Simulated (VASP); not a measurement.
Input for VASP

File KPOINTS:
```
Automatic mesh
0
Gamma
6 6 4
0 0 0
```

INCAR:
```
NELM  =  100   # most electronic steps
LMAXMIX  =  4   # l cut-off of mixed one-centre charges
ISMEAR  =  0   # Gaussian
SYSTEM  =  PbI2
SIGMA  =  0.05   # width (eV)
LASPH  =  T   # aspherical one-centre terms
ALGO  =  Normal
LMIXTAU  =  T
METAGGA  =  R2SCAN
ENCUT  =  480   # plane-wave cut-off (eV)
EDIFF  =  1E-7   # SCF stop (eV)
PREC  =  Accurate
ISIF  =  2
LWAVE  =  F
LREAL  =  F
LCHARG  =  F
```

POSCAR:
```
PbI2
1.0
  2.3136618910  -4.0073801124   0.0000000000
  2.3136618910   4.0073801124   0.0000000000
  0.0000000000   0.0000000000   7.2445347103
Pb I
1 2
Cart
  0.0000000000   0.0000000000   0.0000000000
  2.3136618910   1.3357960424   1.7633875530
  2.3136618910  -1.3357960424   5.3811471572
```

POTCAR, in this order: Pb_d I (PBE.64 set). Program: vasp_std.

### Question
Write an equivalent input for the unnamed code.

### Answer
One equivalent input (not run):
Unnamed-code input:
```yaml
crystal:
  lattice:
    - [2.3136619, -4.0073801, 0.0000000]
    - [2.3136619, 4.0073801, 0.0000000]
    - [0.0000000, 0.0000000, 7.2445347]
  atoms:
    - { symbol: Pb, position: [0.0000000, 0.0000000, 0.0000000] }
    - { symbol: I, position: [0.3333330, 0.6666670, 0.2434094] }
    - { symbol: I, position: [0.6666670, 0.3333330, 0.7427871] }
kpoints:
  mp_grid: { grid: [6, 6, 4] }
hamiltonian:
  xc: r2scan
  pseudopotentials: { kind: paw }
scf:
  occupations: { method: gaussian, width: 0.05 }
  max_iter: 100
output: { forces: true, stress: true, eigenvalues: true }
```
Limits of the translation: each code has its own PAW files, so the cut-off isn't converted (ENCUT is set for VASP's; basis.ecutwfc is left out, and the unnamed code then takes the one that its files recommend); the unnamed code stops its SCF on the density residual and VASP on the energy change (EDIFF).

The compound is PbI2 in the 1T layered structure. This cell was strained or had an atom moved on purpose.
